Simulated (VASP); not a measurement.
# SrIrO3 (Pm-3m) in VASP: single point with PBEsol+U

Aim: the single point of SrIrO3 with PBEsol+U.

Everything below comes from runs of VASP 6.6.1. Logs are shortened: lines on timing, memory, paths and dates and some standing lists are left out, and cuts for length are marked.

### 1 The cell of the first run

Symmetry: Pm-3m, No. 221, cubic system. The conventional cell has a = 3.922 Å, b = 3.922 Å, c = 3.922 Å, α = 90.00°, β = 90.00°, γ = 90.00°. Ir (site symmetry m-3m) has 6 O at 1.96 Å within 2.6 Å. Within 2.6 Å of O (site symmetry 4/mmm) lie 2 Ir at 1.96 Å. Sr (site symmetry m-3m) has 12 O at 2.77 Å and 8 Ir at 3.40 Å within 3.7 Å.

### 2 Single point, PBEsol+U, non-collinear spin, zero start, spin-orbit coupling

Contents of POSCAR:

```
SrIrO3
1.0
    3.9220761000      0.0000000000      0.0000000000
    0.0000000000      3.9220761000      0.0000000000
    0.0000000000      0.0000000000      3.9220761000
Ir O Sr
1 3 1
Direct
    0.0000000000      0.0000000000      0.0000000000
    0.5000000000      0.0000000000      0.0000000000
    0.0000000000      0.5000000000      0.0000000000
    0.0000000000      0.0000000000      0.5000000000
    0.5000000000      0.5000000000      0.5000000000
```

Contents of INCAR.step1:

```
SYSTEM = SrIrO3
ALGO = Normal
EDIFF = 1E-6
ENCUT = 520
GGA = PS
GGA_COMPAT = .FALSE.
ISIF = 2
ISMEAR = -1
LASPH = .TRUE.
LCHARG = .TRUE.
LDAU = .TRUE.
LDAUJ = 0 0 0
LDAUL = 2 -1 -1
LDAUPRINT = 1
LDAUTYPE = 2
LDAUU = 3.74 0 0
LMAXMIX = 4
LORBIT = 11
LORBMOM = .TRUE.
LREAL = .FALSE.
LSORBIT = .TRUE.
LWAVE = .FALSE.
MAGMOM = 0 0 0 0 0 0 0 0 0 0 0 0 0 0 0
NBANDS = 52
NEDOS = 2001
NELM = 200
PREC = Accurate
SIGMA = 0.0161
```

Contents of KPOINTS.step1:

```
k-points
0
G
  6 6 6
  0 0 0
```

Contents of INCAR.step2:

```
SYSTEM = SrIrO3
ALGO = Normal
EDIFF = 1E-6
ENCUT = 520
GGA = PS
GGA_COMPAT = .FALSE.
ICHARG = 11
ISIF = 2
ISMEAR = -5
LASPH = .TRUE.
LCHARG = .FALSE.
LDAU = .TRUE.
LDAUJ = 0 0 0
LDAUL = 2 -1 -1
LDAUPRINT = 1
LDAUTYPE = 2
LDAUU = 3.74 0 0
LMAXMIX = 4
LORBIT = 11
LORBMOM = .TRUE.
LREAL = .FALSE.
LSORBIT = .TRUE.
LWAVE = .FALSE.
MAGMOM = 0 0 0 0 0 0 0 0 0 0 0 0 0 0 0
NEDOS = 1001
NELM = 200
PREC = Accurate
SIGMA = 0.0161
```

Contents of KPOINTS.step2:

```
k-points
0
G
  9 9 9
  0 0 0
```

Potentials or basis: VASP PAW PBE potentials, release 64 (Ir, O, Sr_sv).

On the command line:

```console
$ cat potpaw_PBE.64/Ir/POTCAR potpaw_PBE.64/O/POTCAR potpaw_PBE.64/Sr_sv/POTCAR > POTCAR
$ cp INCAR.step1 INCAR
$ cp KPOINTS.step1 KPOINTS
$ mpirun -np 1 vasp_ncl > vasp.out
$ cp INCAR.step2 INCAR
$ cp KPOINTS.step2 KPOINTS
$ mpirun -np 1 vasp_ncl > vasp.out
```

OUTCAR:

```text
SYSTEM = SrIrO3
   EDIFF = 1E-6
   ENCUT = 520
   GGA = PS
   ICHARG = 11
   ISIF = 2
   ISMEAR = -5
   LASPH = .TRUE.
   LORBIT = 11
   LREAL = .FALSE.
   LSORBIT = .TRUE.
   NELM = 200
   PREC = Accurate

 ion  position               nearest neighbor table
   1  0.000  0.000  0.000-   2 1.96   3 1.96   4 1.96   4 1.96   3 1.96   2 1.96   5 3.40   5 3.40
                             5 3.40   5 3.40   5 3.40   5 3.40   5 3.40   5 3.40
   2  0.500  0.000  0.000-   1 1.96   1 1.96   5 2.77   5 2.77   5 2.77   5 2.77
   3  0.000  0.500  0.000-   1 1.96   1 1.96   5 2.77   5 2.77   5 2.77   5 2.77
   4  0.000  0.000  0.500-   1 1.96   1 1.96   5 2.77   5 2.77   5 2.77   5 2.77
   5  0.500  0.500  0.500-   2 2.77   3 2.77   4 2.77   2 2.77   3 2.77   2 2.77   4 2.77   2 2.77
                             3 2.77   4 2.77   3 2.77   4 2.77   1 3.40   1 3.40   1 3.40   1 3.40

  LATTYP: Found a simple cubic cell.
 ALAT       =     3.9220761000

  Lattice vectors:

 A1 = (   3.9220761000,   0.0000000000,   0.0000000000)
 A2 = (   0.0000000000,   3.9220761000,   0.0000000000)
 A3 = (   0.0000000000,   0.0000000000,   3.9220761000)

Analysis of symmetry for initial positions (statically):
=====================================================================
 Subroutine PRICEL returns:
 Original cell was already a primitive cell.

 Routine SETGRP: Setting up the symmetry group for a
 simple cubic supercell.

 Subroutine GETGRP returns: Found 48 space group operations
 (whereof 48 operations were pure point group operations)
 out of a pool of 48 trial point group operations.

The static configuration has the point symmetry O_h .

Analysis of symmetry for dynamics (positions and initial velocities):
=====================================================================
 Subroutine PRICEL returns:
 Original cell was already a primitive cell.

 Routine SETGRP: Setting up the symmetry group for a
 simple cubic supercell.

 Subroutine GETGRP returns: Found 48 space group operations
 (whereof 48 operations were pure point group operations)
 out of a pool of 48 trial point group operations.

The dynamic configuration has the point symmetry O_h .

Analysis of structural, dynamic, and magnetic symmetry:
=====================================================================
 Subroutine PRICEL returns:
 Original cell was already a primitive cell.

 Routine SETGRP: Setting up the symmetry group for a
 simple cubic supercell.

 Subroutine GETGRP returns: Found 48 space group operations
 (whereof 48 operations were pure point group operations)
 out of a pool of 48 trial point group operations.

The overall configuration has the point symmetry O_h .

 Subroutine INISYM returns: Found 48 space group operations
 (whereof 48 operations are pure point group operations),
 and found     1 'primitive' translations

----------------------------------------------------------------------------------------

                                     Primitive cell

  volume of cell :      60.3320

  direct lattice vectors                    reciprocal lattice vectors
     3.922076100  0.000000000  0.000000000     0.254967006  0.000000000  0.000000000
     0.000000000  3.922076100  0.000000000     0.000000000  0.254967006  0.000000000
     0.000000000  0.000000000  3.922076100     0.000000000  0.000000000  0.254967006

  length of vectors
     3.922076100  3.922076100  3.922076100     0.254967006  0.254967006  0.254967006

  position of ions in fractional coordinates (direct lattice)
     0.000000000  0.000000000  0.000000000
     0.500000000  0.000000000  0.000000000
     0.000000000  0.500000000  0.000000000
     0.000000000  0.000000000  0.500000000
     0.500000000  0.500000000  0.500000000

  ion indices of the primitive-cell ions
   primitive index   ion index
                 1           1
                 2           2
                 3           3
                 4           4
[... 174 lines left out ...]

 E-fermi :   5.3017     XC(G=0): -11.8048

 val. band max:        5.3099891451   @ k =   0.4444   0.1111   0.1111
 cond. band min:       5.3322542494   @ k =   0.4444   0.2222   0.0000
 fundamental gap:      0.0222651043
 Fermi energy:         5.3016970832

 k-point     1 :       0.0000    0.0000    0.0000
  band No.  band energies     occupation
      1     -28.7486      1.00000
      2     -28.7486      1.00000
      3     -14.4137      1.00000
      4     -14.4137      1.00000
      5     -13.3489      1.00000
      6     -13.3489      1.00000
[... 1117 lines left out ...]
     43      11.6942      0.00000
     44      11.7999      0.00000

 [... further k-points ...]

------------------------ aborting loop because EDIFF is reached ----------------------------------------

  FORCE on cell =-STRESS in cart. coord.  units (eV):
  Direction    XX          YY          ZZ          XY          YZ          ZX
  --------------------------------------------------------------------------------------
  -------------------------------------------------------------------------------------
  Total        1.6934639      1.6934639      1.6934639      0.0000000      0.0000000     -0.0000000
  in kB       44.9716134     44.9716134     44.9716134      0.0000000      0.0000000     -0.0000000
  external PRESSURE =      44.9716134 kB  Pullay stress =       0.0000000 kB

 VOLUME and BASIS-vectors are now :
 -----------------------------------------------------------------------------
  energy-cutoff  :      520.00
  volume of cell :       60.33
      direct lattice vectors                 reciprocal lattice vectors
     3.922076100  0.000000000  0.000000000     0.254967006  0.000000000  0.000000000
     0.000000000  3.922076100  0.000000000     0.000000000  0.254967006  0.000000000
     0.000000000  0.000000000  3.922076100     0.000000000  0.000000000  0.254967006

 POSITION                                       TOTAL-FORCE (eV/Angst)
 -----------------------------------------------------------------------------------
      0.00000      0.00000      0.00000         0.000000      0.000000      0.000000
      1.96104      0.00000      0.00000         0.000000      0.000000      0.000000
      0.00000      1.96104      0.00000         0.000000      0.000000      0.000000
      0.00000      0.00000      1.96104         0.000000      0.000000      0.000000
      1.96104      1.96104      1.96104         0.000000      0.000000      0.000000
 -----------------------------------------------------------------------------------
    total drift:                                0.000000     -0.000000     -0.000000

  FREE ENERGIE OF THE ION-ELECTRON SYSTEM (eV)
  ---------------------------------------------------
  free  energy   TOTEN  =       -32.5925054946 eV

  energy  without entropy=      -32.5925054946  energy(sigma->0) =      -32.59250549

 orbital moment (x)

 # of ion     p       d       tot
 ----------------------------------------
  1         0.000   0.000   0.000
  2         0.000   0.000   0.000
  3        -0.000   0.000  -0.000
  4         0.000   0.000   0.000
  5         0.000  -0.000  -0.000
 ----------------------------------------
           -0.000   0.000   0.000

 orbital moment (y)

 # of ion     p       d       tot
 ----------------------------------------
  1        -0.000  -0.000  -0.000
  2         0.000   0.000   0.000
  3         0.000   0.000   0.000
  4         0.000   0.000   0.000
  5         0.000  -0.000  -0.000
 ----------------------------------------
           -0.000  -0.000  -0.000

 orbital moment (z)

 # of ion     p       d       tot
 ----------------------------------------
  1         0.000   0.000   0.000
  2         0.000   0.000   0.000
  3         0.000   0.000   0.000
  4         0.000   0.000   0.000
  5         0.000   0.000   0.000
 ----------------------------------------
            0.000   0.000   0.000

 Spin-Orbit-Coupling matrix elements

 Ion:    1  E_soc:     -1.2972717
 l=   1
     0.0000000    -0.0315570    -0.0315570
    -0.0315570     0.0000000    -0.0315570
    -0.0315570    -0.0315570     0.0000000
 l=   2
     0.0000000    -0.0614011     0.0000000    -0.0614011    -0.1232539
    -0.0614011     0.0000000    -0.0924404    -0.0614011    -0.0308135
     0.0000000    -0.0924404     0.0000000    -0.0924404     0.0000000
    -0.0614011    -0.0614011    -0.0924404     0.0000000    -0.0308135
    -0.1232539    -0.0308135     0.0000000    -0.0308135     0.0000000
 l=   3
     0.0000000     0.0000000     0.0000000     0.0000000     0.0000000     0.0000000     0.0000000
     0.0000000     0.0000000     0.0000000     0.0000000     0.0000000     0.0000000     0.0000000
     0.0000000     0.0000000     0.0000000     0.0000000     0.0000000     0.0000000     0.0000000
     0.0000000     0.0000000     0.0000000     0.0000000     0.0000000     0.0000000     0.0000000
[... 69 lines left out ...]
 l=   2
     0.0000000     0.0000081     0.0000000     0.0000081     0.0000436
     0.0000081     0.0000000     0.0000327     0.0000081     0.0000109
     0.0000000     0.0000327     0.0000000     0.0000327     0.0000000
     0.0000081     0.0000081     0.0000327     0.0000000     0.0000109
     0.0000436     0.0000109     0.0000000     0.0000109     0.0000000
 l=   3
     0.0000000     0.0000000     0.0000000     0.0000000     0.0000000     0.0000000     0.0000000
     0.0000000     0.0000000     0.0000000     0.0000000     0.0000000     0.0000000     0.0000000
     0.0000000     0.0000000     0.0000000     0.0000000     0.0000000     0.0000000     0.0000000
     0.0000000     0.0000000     0.0000000     0.0000000     0.0000000     0.0000000     0.0000000
     0.0000000     0.0000000     0.0000000     0.0000000     0.0000000     0.0000000     0.0000000
     0.0000000     0.0000000     0.0000000     0.0000000     0.0000000     0.0000000     0.0000000
     0.0000000     0.0000000     0.0000000     0.0000000     0.0000000     0.0000000     0.0000000

 total charge

# of ion       s       p       d       tot
------------------------------------------
    1        0.616   0.898   7.128   8.642
    2        1.540   3.482   0.000   5.022
    3        1.540   3.482   0.000   5.022
    4        1.540   3.482   0.000   5.022
    5        1.996   5.774   0.200   7.969
--------------------------------------------------
tot          7.233  17.118   7.328  31.679

 magnetization (x)

# of ion       s       p       d       tot
------------------------------------------
    1        0.000  -0.000   0.000   0.000
    2        0.000   0.000   0.000   0.000
    3       -0.000   0.000   0.000  -0.000
    4        0.000  -0.000   0.000  -0.000
    5        0.000  -0.000  -0.000  -0.000
--------------------------------------------------
tot          0.000  -0.000   0.000  -0.000

 magnetization (y)

# of ion       s       p       d       tot
------------------------------------------
    1        0.000  -0.000   0.000   0.000
    2        0.000  -0.000   0.000  -0.000
    3       -0.000   0.000   0.000  -0.000
    4       -0.000   0.000   0.000   0.000
    5        0.000  -0.000   0.000   0.000
--------------------------------------------------
tot         -0.000  -0.000   0.000  -0.000

 magnetization (z)

# of ion       s       p       d       tot
------------------------------------------
    1       -0.000  -0.000   0.000   0.000
    2       -0.000   0.000   0.000   0.000
    3        0.000  -0.000   0.000  -0.000
    4       -0.000   0.000   0.000   0.000
    5        0.000  -0.000  -0.000  -0.000
--------------------------------------------------
tot         -0.000   0.000   0.000   0.000
```

Run time: 7.2 min. Hardware: 1 thread of Oxide Virtual Turin-like, shared host; peak memory 0.31 GiB.

Results:

```yaml
Net_moment: 0.00 μB per cell
Valence_electrons_inside_the_program's_atomic_spheres: Ir 8.64; O 5.02; Sr 7.97
```

Moments on the atoms (μB; x, y, z):
```
Ir  0.00 0.00 0.00
O   0.00 0.00 0.00
O   0.00 0.00 0.00
O   0.00 0.00 0.00
Sr  0.00 0.00 0.00
```

Caveat: the PAW data sets were made with another functional, which shifts forces and pressure a little.
